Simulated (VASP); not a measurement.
# CmPd3 (Pm-3m) in VASP: a series of runs

One crystal, CmPd3, is run at these levels: PBE+U; tasks: single point.

Everything below comes from runs of VASP 6.6.1. Logs are shortened: lines on timing, memory, paths and dates and some standing lists are left out, and cuts for length are marked.

## (1) The crystal as given

Symmetry: Pm-3m, No. 221, cubic system. The conventional cell has a = 4.255 Å, b = 4.255 Å, c = 4.255 Å, α = 90.00°, β = 90.00°, γ = 90.00°. Cm (site symmetry m-3m) has 12 Pd at 3.01 Å as nearest neighbours. Pd (site symmetry 4/mmm) has 4 Cm at 3.01 Å and 8 Pd at 3.01 Å as nearest neighbours.

The cell comes from a database or a generator and needn't be the stable form of this composition.

## (2) Single point, PBE+U, collinear spin, typed start

Input file INCAR:

```
  ALGO = Fast
  EDIFF = 1E-7
  ENCUT = 520
  GGA = PE
  ISIF = 2
  ISMEAR = 0
  ISPIN = 2
  LASPH = T
  LCHARG = T
  LDAU = T
  LDAUJ = 0 0
  LDAUL = 3 -1
  LDAUPRINT = 1
  LDAUTYPE = 2
  LDAUU = 4 0
  LELF = T
  LMAXMIX = 6
  LORBIT = 11
  LREAL = F
  LVHAR = T
  LWAVE = F
  MAGMOM = 7 0 0 0
  NBANDS = 36
  NELM = 150
  PREC = Accurate
  SIGMA = 0.05
```

Input file KPOINTS:

```
k-points
0
Gamma
  4 4 4
```

Input file POSCAR:

```
CmPd3
1.0
    4.2547604697      0.0000000000      0.0000000000
    0.0000000000      4.2547604697      0.0000000000
    0.0000000000      0.0000000000      4.2547604697
Cm Pd
1 3
Direct
    0.0000000000      0.0000000000      0.0000000000
    0.0000000000      0.5000000000      0.5000000000
    0.5000000000      0.5000000000      0.0000000000
    0.5000000000      0.0000000000      0.5000000000
```

Potentials or basis: VASP PAW PBE potentials, release 64 (Cm, Pd).

On the command line:

```bash
> cat potpaw_PBE.64/Cm/POTCAR potpaw_PBE.64/Pd/POTCAR > POTCAR
> mpirun -np 1 vasp_std > vasp.out
```

OUTCAR:

```text
EDIFF = 1E-7
   ENCUT = 520
   GGA = PE
   ISIF = 2
   ISMEAR = 0
   ISPIN = 2
   LASPH = T
   LORBIT = 11
   LREAL = F
   NELM = 150
   PREC = Accurate

 ion  position               nearest neighbor table
   1  0.000  0.000  0.000-   2 3.01   3 3.01   4 3.01   2 3.01   4 3.01   2 3.01   3 3.01   2 3.01
                             3 3.01   4 3.01   4 3.01   3 3.01
   2  0.000  0.500  0.500-   1 3.01   3 3.01   4 3.01   1 3.01   3 3.01   1 3.01   4 3.01   1 3.01
                             3 3.01   4 3.01   3 3.01   4 3.01
   3  0.500  0.500  0.000-   1 3.01   2 3.01   4 3.01   2 3.01   4 3.01   1 3.01   4 3.01   4 3.01
                             1 3.01   2 3.01   2 3.01   1 3.01
   4  0.500  0.000  0.500-   1 3.01   2 3.01   3 3.01   1 3.01   3 3.01   2 3.01   3 3.01   3 3.01
                             1 3.01   2 3.01   1 3.01   2 3.01

  LATTYP: Found a simple cubic cell.
 ALAT       =     4.2547604697

  Lattice vectors:

 A1 = (   4.2547604697,   0.0000000000,   0.0000000000)
 A2 = (   0.0000000000,   4.2547604697,   0.0000000000)
 A3 = (   0.0000000000,   0.0000000000,   4.2547604697)

Analysis of symmetry for initial positions (statically):
=====================================================================
 Subroutine PRICEL returns:
 Original cell was already a primitive cell.

 Routine SETGRP: Setting up the symmetry group for a
 simple cubic supercell.

 Subroutine GETGRP returns: Found 48 space group operations
 (whereof 48 operations were pure point group operations)
 out of a pool of 48 trial point group operations.

The static configuration has the point symmetry O_h .

Analysis of symmetry for dynamics (positions and initial velocities):
=====================================================================
 Subroutine PRICEL returns:
 Original cell was already a primitive cell.

 Routine SETGRP: Setting up the symmetry group for a
 simple cubic supercell.

 Subroutine GETGRP returns: Found 48 space group operations
 (whereof 48 operations were pure point group operations)
 out of a pool of 48 trial point group operations.

The dynamic configuration has the point symmetry O_h .

Analysis of structural, dynamic, and magnetic symmetry:
=====================================================================
 Subroutine PRICEL returns:
 Original cell was already a primitive cell.

 Routine SETGRP: Setting up the symmetry group for a
 simple cubic supercell.

 Subroutine GETGRP returns: Found 48 space group operations
 (whereof 48 operations were pure point group operations)
 out of a pool of 48 trial point group operations.

The overall configuration has the point symmetry O_h .

 Subroutine INISYM returns: Found 48 space group operations
 (whereof 48 operations are pure point group operations),
 and found     1 'primitive' translations

----------------------------------------------------------------------------------------

                                     Primitive cell
[... 136 lines left out ...]
  0.0000  0.0000 -0.0000 -0.0000 -0.4473  0.0000  0.6140

spin component  2

  0.3796  0.0000 -0.4606  0.0000 -0.0000 -0.0000  0.0000
  0.0000  0.0217  0.0000 -0.0000  0.0000 -0.0000  0.0000
 -0.4606  0.0000  0.6175  0.0000  0.0000 -0.0000 -0.0000
  0.0000 -0.0000  0.0000  0.0228 -0.0000  0.0000 -0.0000
 -0.0000  0.0000  0.0000 -0.0000  0.6175 -0.0000  0.4606
 -0.0000 -0.0000 -0.0000  0.0000 -0.0000  0.9743  0.0000
  0.0000  0.0000 -0.0000 -0.0000  0.4606  0.0000  0.3796

 occupancies and eigenvectors

  o =  0.0217  v =  0.0000  0.0000  0.0000  0.0000  0.0000  0.0000  0.0000  0.0000  1.0000  0.0000 -0.0000  0.0000 -0.0000 -0.0000      0.0000  0.0000  0.0000  0.0000  0.0000  0.0000  0.0000  0.0000  0.0000  0.0000  0.0000  0.0000  0.0000  0.0000
  o =  0.0228  v =  0.0000  0.0000  0.0000  0.0000  0.0000  0.0000  0.0000  0.0045  0.0000  0.0035  0.0017 -0.6124 -0.0000  0.7906      0.0000  0.0000  0.0000  0.0000  0.0000  0.0000  0.0000  0.0000  0.0000  0.0000  0.0000  0.0000  0.0000  0.0000
  o =  0.0228  v =  0.0000  0.0000  0.0000  0.0000  0.0000  0.0000  0.0000 -0.7906  0.0000 -0.6124  0.0005 -0.0035 -0.0000  0.0045      0.0000  0.0000  0.0000  0.0000  0.0000  0.0000  0.0000  0.0000  0.0000  0.0000  0.0000  0.0000  0.0000  0.0000
  o =  0.0228  v =  0.0000  0.0000  0.0000  0.0000  0.0000  0.0000  0.0000  0.0004  0.0000  0.0003  1.0000  0.0010 -0.0000 -0.0014      0.0000  0.0000  0.0000  0.0000  0.0000  0.0000  0.0000  0.0000  0.0000  0.0000  0.0000  0.0000  0.0000  0.0000
  o =  0.0365  v = -0.6122 -0.0000  0.7903  0.0000  0.0206 -0.0024  0.0159  0.0000  0.0000  0.0000  0.0000  0.0000  0.0000  0.0000      0.0000  0.0000  0.0000  0.0000  0.0000  0.0000  0.0000  0.0000  0.0000  0.0000  0.0000  0.0000  0.0000  0.0000
  o =  0.0365  v = -0.0159 -0.0000  0.0206  0.0000 -0.7903 -0.0009 -0.6122  0.0000  0.0000  0.0000  0.0000  0.0000  0.0000  0.0000      0.0000  0.0000  0.0000  0.0000  0.0000  0.0000  0.0000  0.0000  0.0000  0.0000  0.0000  0.0000  0.0000  0.0000
  o =  0.0365  v = -0.0015 -0.0000  0.0019  0.0000 -0.0006  1.0000 -0.0005  0.0000  0.0000  0.0000  0.0000  0.0000  0.0000  0.0000      0.0000  0.0000  0.0000  0.0000  0.0000  0.0000  0.0000  0.0000  0.0000  0.0000  0.0000  0.0000  0.0000  0.0000
  o =  0.9604  v = -0.0013 -0.0000 -0.0010  1.0000 -0.0052 -0.0000  0.0067  0.0000  0.0000  0.0000  0.0000  0.0000  0.0000  0.0000      0.0000  0.0000  0.0000  0.0000  0.0000  0.0000  0.0000  0.0000  0.0000  0.0000  0.0000  0.0000  0.0000  0.0000
  o =  0.9604  v =  0.0015  0.0000  0.0011  0.0084  0.6123 -0.0000 -0.7905  0.0000  0.0000  0.0000  0.0000  0.0000  0.0000  0.0000      0.0000  0.0000  0.0000  0.0000  0.0000  0.0000  0.0000  0.0000  0.0000  0.0000  0.0000  0.0000  0.0000  0.0000
  o =  0.9604  v =  0.7906 -0.0000  0.6124  0.0017 -0.0012  0.0000  0.0015  0.0000  0.0000  0.0000  0.0000  0.0000  0.0000  0.0000      0.0000  0.0000  0.0000  0.0000  0.0000  0.0000  0.0000  0.0000  0.0000  0.0000  0.0000  0.0000  0.0000  0.0000
  o =  0.9743  v =  0.0000  0.0000  0.0000  0.0000  0.0000  0.0000  0.0000 -0.0000  0.0000  0.0000 -0.0000 -0.0056 -1.0000 -0.0043      0.0000  0.0000  0.0000  0.0000  0.0000  0.0000  0.0000  0.0000  0.0000  0.0000  0.0000  0.0000  0.0000  0.0000
  o =  0.9743  v =  0.0000  0.0000  0.0000  0.0000  0.0000  0.0000  0.0000 -0.0000  0.0000 -0.0000 -0.0000  0.7905 -0.0070  0.6124      0.0000  0.0000  0.0000  0.0000  0.0000  0.0000  0.0000  0.0000  0.0000  0.0000  0.0000  0.0000  0.0000  0.0000
  o =  0.9743  v =  0.0000  0.0000  0.0000  0.0000  0.0000  0.0000  0.0000  0.6124  0.0000 -0.7906  0.0000 -0.0000 -0.0000  0.0000      0.0000  0.0000  0.0000  0.0000  0.0000  0.0000  0.0000  0.0000  0.0000  0.0000  0.0000  0.0000  0.0000  0.0000
  o =  0.9787  v = -0.0000 -1.0000 -0.0000 -0.0000  0.0000 -0.0000 -0.0000  0.0000  0.0000  0.0000  0.0000  0.0000  0.0000  0.0000      0.0000  0.0000  0.0000  0.0000  0.0000  0.0000  0.0000  0.0000  0.0000  0.0000  0.0000  0.0000  0.0000  0.0000

 number of electron      47.9999974 magnetization       0.5938057

 Free energy of the ion-electron system (eV)
  ---------------------------------------------------
  ext. energy  EPLUGINS =         0.00000000
  ---------------------------------------------------
  free energy    TOTEN  =       -31.13364317 eV

  energy without entropy =      -31.13259449  energy(sigma->0) =      -31.13311883

 E-fermi :   9.2267     XC(G=0): -12.1329

 val. band max:        9.1852124917   @ k =   0.2500   0.2500   0.2500
 cond. band min:       9.3175763375   @ k =   0.5000   0.5000   0.2500
 fundamental gap:      0.1323638458
 Fermi energy:         9.2267253660

 spin component 1

 k-point     1 :       0.0000    0.0000    0.0000
  band No.  band energies     occupation
      1     -41.4043      1.00000
      2     -11.4631      1.00000
      3     -11.4629      1.00000
      4     -11.4629      1.00000
      5       2.8728      1.00000
      6       4.6258      1.00000
[... 379 lines left out ...]
     35      26.5661      0.00000
     36      26.5828      0.00000
 Fermi energy:         9.2267253660

 spin component 2

 k-point     1 :       0.0000    0.0000    0.0000
  band No.  band energies     occupation
      1     -40.8819      1.00000
      2     -11.1114      1.00000
      3     -11.1113      1.00000
      4     -11.1113      1.00000
      5       2.8135      1.00000
      6       4.6218      1.00000
[... 379 lines left out ...]
     35      25.4030      0.00000
     36      25.4032      0.00000

------------------------ aborting loop because EDIFF is reached ----------------------------------------

  FORCE on cell =-STRESS in cart. coord.  units (eV):
  Direction    XX          YY          ZZ          XY          YZ          ZX
  --------------------------------------------------------------------------------------
  -------------------------------------------------------------------------------------
  Total       -3.1378007     -3.1378007     -3.1378007      0.0000000     -0.0000000     -0.0000000
  in kB      -65.2695459    -65.2695459    -65.2695459      0.0000000     -0.0000000     -0.0000000
  external PRESSURE =     -65.2695459 kB  Pullay stress =       0.0000000 kB

 VOLUME and BASIS-vectors are now :
 -----------------------------------------------------------------------------
  energy-cutoff  :      520.00
  volume of cell :       77.02
      direct lattice vectors                 reciprocal lattice vectors
     4.254760470  0.000000000  0.000000000     0.235030857  0.000000000  0.000000000
     0.000000000  4.254760470  0.000000000     0.000000000  0.235030857  0.000000000
     0.000000000  0.000000000  4.254760470     0.000000000  0.000000000  0.235030857

 POSITION                                       TOTAL-FORCE (eV/Angst)
 -----------------------------------------------------------------------------------
      0.00000      0.00000      0.00000         0.000000      0.000000      0.000000
      0.00000      2.12738      2.12738         0.000000      0.000000      0.000000
      2.12738      2.12738      0.00000         0.000000      0.000000      0.000000
      2.12738      0.00000      2.12738         0.000000      0.000000      0.000000
 -----------------------------------------------------------------------------------
    total drift:                                0.000000     -0.000000     -0.000000

  FREE ENERGIE OF THE ION-ELECTRON SYSTEM (eV)
  ---------------------------------------------------
  free  energy   TOTEN  =       -31.1336431661 eV

  energy  without entropy=      -31.1325944903  energy(sigma->0) =      -31.13311883

 total charge

# of ion       s       p       d       f       tot
--------------------------------------------------
    1        2.227   6.218   0.776   6.964  16.185
    2        0.457   0.322   8.554   0.000   9.334
    3        0.457   0.322   8.554   0.000   9.334
    4        0.457   0.322   8.554   0.000   9.334
--------------------------------------------------
tot          3.600   7.185  26.437   6.964  44.185

 magnetization (x)

# of ion       s       p       d       f       tot
--------------------------------------------------
    1       -0.007  -0.020  -0.036   0.956   0.894
    2       -0.010  -0.030  -0.037   0.000  -0.077
    3       -0.010  -0.030  -0.037   0.000  -0.077
    4       -0.010  -0.030  -0.037   0.000  -0.077
--------------------------------------------------
tot         -0.037  -0.108  -0.148   0.956   0.664
```

It took 5.1 min on 1 thread of AMD EPYC 9R45 (Zen 5), shared host; peak memory 0.22 GiB.

Results:

| Property | Result |
| --- | --- |
| Free energy | -31.1336 eV |
| Pressure | -6.5 GPa |
| Band gap on the k mesh | none (metal or under the smearing width) |
| Net moment | 0.59 μB per cell |
| Site moments | Cm +0.89; Pd -0.08 μB |
| Valence electrons inside the program's atomic spheres | Cm 16.18; Pd 9.33 |

Eigenvalues of the final occupation matrices:
```
    site  spin  trace                         eigenvalues
site 1 f     1   3.97  0.04 0.04 0.04 0.96 0.96 0.96 0.98
site 1 f     2   3.01  0.02 0.02 0.02 0.02 0.97 0.97 0.97
```

Caveat: the k mesh is coarse (spacing up to 0.37 Å⁻¹), so the values aren't converged; the magnetic or orbital state may not be the lowest; spin-orbit coupling is left out, which moves the levels of the heavy elements; the moment fell far below its start of 7 μB, so a state of higher moment may lie lower in energy; the U is typed as a test and isn't derived for this compound. The state reached can hang on the start; a lower one may exist.

(Part 1 of 2 ends here.)
